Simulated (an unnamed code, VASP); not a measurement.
## One calculation of MoSeS, two programs

Contents of INCAR:

```
SYSTEM = MoSeS
ALGO = Fast
DIPOL = 0.5 0.5 0.632
EDIFF = 1E-6
ENCUT = 520
GGA = PS
IDIPOL = 3
ISIF = 2
ISMEAR = 0
IVDW = 13
LASPH = .TRUE.
LCHARG = .TRUE.
LDIPOL = .TRUE.
LELF = .TRUE.
LREAL = .FALSE.
LVACPOTAV = .TRUE.
LVHAR = .TRUE.
LWAVE = .FALSE.
NBANDS = 20
NELM = 100
PREC = Accurate
SIGMA = 0.04
```

File KPOINTS:

```
k-points
0
G
  12 12 1
  0 0 0
```

The input POSCAR:

```
MoSeS
1.0
    3.2356011325      0.0000000000      0.0000000000
   -1.6178005663      2.8021127773      0.0000000000
    0.0000000000      0.0000000000     24.5200000000
S Mo Se
1 1 1
Direct
    0.6666666667      0.3333333333      0.5676602587
    0.3333333333      0.6666666667      0.6291157487
    0.6666666667      0.3333333333      0.6977852171
```

Input for the unnamed code:

```yaml
crystal:
  lattice:
    - [3.2356011325, 0.0, 0.0]
    - [-1.6178005663, 2.8021127773, 0.0]
    - [0.0, 0.0, 24.52]
  atoms:
    - { symbol: S, position: [0.6666666667, 0.3333333333, 0.5676602587] }
    - { symbol: Mo, position: [0.3333333333, 0.6666666667, 0.6291157487] }
    - { symbol: Se, position: [0.6666666667, 0.3333333333, 0.6977852171] }
basis:
  ecutwfc: 420
kpoints:
  mp_grid: { grid: [12, 12, 1] }
hamiltonian:
  xc: pbesol
  dispersion: d4
  pseudopotentials: { kind: paw, paw: { folder: soft_1 } }
scf:
  occupations: { method: gaussian, width: 0.04 }
  n_extra_bands: 7
  max_iter: 160
output:
  forces: true
  eigenvalues: true
  write_density: true
  write_potential: true
  elf: true
  volumetric_format: npy
efield:
  axis: 3
  dipole_correction: true
```

Alike in both runs: task single point; functional PBEsol; dispersion D4; k mesh 12 × 12 × 1; occupations gaussian, width 0.04 eV; no spin polarisation.

```csv
,VASP,unnamed code
version,VASP 6.6.1,unnamed code
potentials or method,"VASP PAW PBE potentials, release 64 (S, Mo_sv, Se)","scalar-relativistic, plane waves, PAW"
plane-wave cutoff (eV),520,420
valence electrons in the cell,26,36
```

```csv
,VASP,unnamed code,unnamed code less VASP
gap on the k mesh at the Fermi level (eV),1.51,1.50,-0.008
least direct gap on the mesh (eV),1.58,1.58,-0.002
rms of the force components (eV/Å),0.027,0.032,+0.0052
```

Atom by atom the forces differ by 0.020 eV/Å (rms over components). With one functional, cell and mesh, what is left measures potentials, basis and numerics. The two sets of potentials don't hold the same shells in valence. The unnamed code warned: «pseudo_functional_mismatch».

Caveats: the PAW data sets were made with another functional, which shifts forces and pressure a little (VASP). PBEsol gaps usually lie below the measured ones, often by a third to a half.

How long it took:

|  | unnamed code | VASP |
| --- | --- | --- |
| wall time | 3.7 s | not given |
| run on | 2 threads | 1 core |
| processor | AMD EPYC 9R45 (Zen 5) | Intel Xeon 6975P-C (Granite Rapids) |
| launch command | `dft run input.yaml --threads 2 --pin off --max-ram 5120MiB --backend cpu --events-out ev --progress --plain --runs-dir out` | `mpirun -np 1 vasp_std > vasp.out` |

Each time is that of a single run on a shared host, so it is rough. A run may also have computed things that aren't shown. The unnamed code was a development build.
